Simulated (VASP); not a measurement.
```
CELL_PARAMETERS angstrom
      6.62668     0.00000     0.00000
      0.00000     3.90506     0.00000
      0.00000     0.00000     8.35768
ATOMIC_POSITIONS crystal
  Re 0.74026 0.25000 0.58014
  Re 0.24026 0.25000 0.91986
  Re 0.25974 0.75000 0.41986
  Re 0.75974 0.75000 0.08014
  Se 0.62698 0.25000 0.89510
  Se 0.12698 0.25000 0.60490
  Se 0.37302 0.75000 0.10490
  Se 0.87302 0.75000 0.39510
  Se 0.48560 0.25000 0.36026
  Se 0.98560 0.25000 0.13974
  Se 0.51440 0.75000 0.63974
  Se 0.01440 0.75000 0.86026
```

Computed with PBEsol GGA, VASP's PBE PAW potentials (set 64) (plane waves; VASP 6.6.1). Numerical set-up: 400 eV cut-off, Gaussian smearing of 0.050 eV, potentials Re Se, no spin polarisation or spin–orbit coupling.

Q: Give the energies of bands 31 to 42 at the high-symmetry points, in eV from the Fermi level.

A: 
| band | Γ | X | S | Y | Z | U | R | T |
|---|---|---|---|---|---|---|---|---|
| 31 | -1.73 | -1.43 | -2.14 | -1.42 | -1.88 | -1.26 | -2.27 | -1.65 |
| 32 | -1.28 | -1.43 | -2.14 | -1.42 | -1.88 | -1.26 | -2.27 | -1.65 |
| 33 | -1.18 | -1.02 | -0.67 | -0.84 | -1.14 | -1.07 | -0.60 | -0.92 |
| 34 | -1.14 | -1.02 | -0.67 | -0.84 | -1.14 | -1.07 | -0.60 | -0.92 |
| 35 | -1.06 | -0.50 | -0.67 | -0.59 | -0.67 | -1.04 | -0.60 | -0.49 |
| 36 | -0.55 | -0.50 | -0.67 | -0.59 | -0.67 | -1.04 | -0.60 | -0.49 |
| 37 | -0.39 | -0.39 | -0.23 | -0.40 | -0.47 | -0.38 | -0.35 | -0.27 |
| 38 | -0.01 | -0.39 | -0.23 | -0.40 | -0.47 | -0.38 | -0.35 | -0.27 |
| 39 | 0.11 | 0.57 | -0.23 | 0.15 | 0.23 | 0.58 | -0.35 | 0.35 |
| 40 | 0.55 | 0.57 | -0.23 | 0.15 | 0.23 | 0.58 | -0.35 | 0.35 |
| 41 | 0.89 | 1.00 | 0.80 | 0.66 | 0.47 | 0.95 | 1.09 | 0.79 |
| 42 | 1.07 | 1.00 | 0.80 | 0.66 | 0.47 | 0.95 | 1.09 | 0.79 |

It has no gap at this level: it comes out as a metal or semimetal.

The structure was generated: ReSe2 was put into the cotunnite type (Pnma), which need not be its known phase. It was relaxed first, which changed the volume by -13 %.
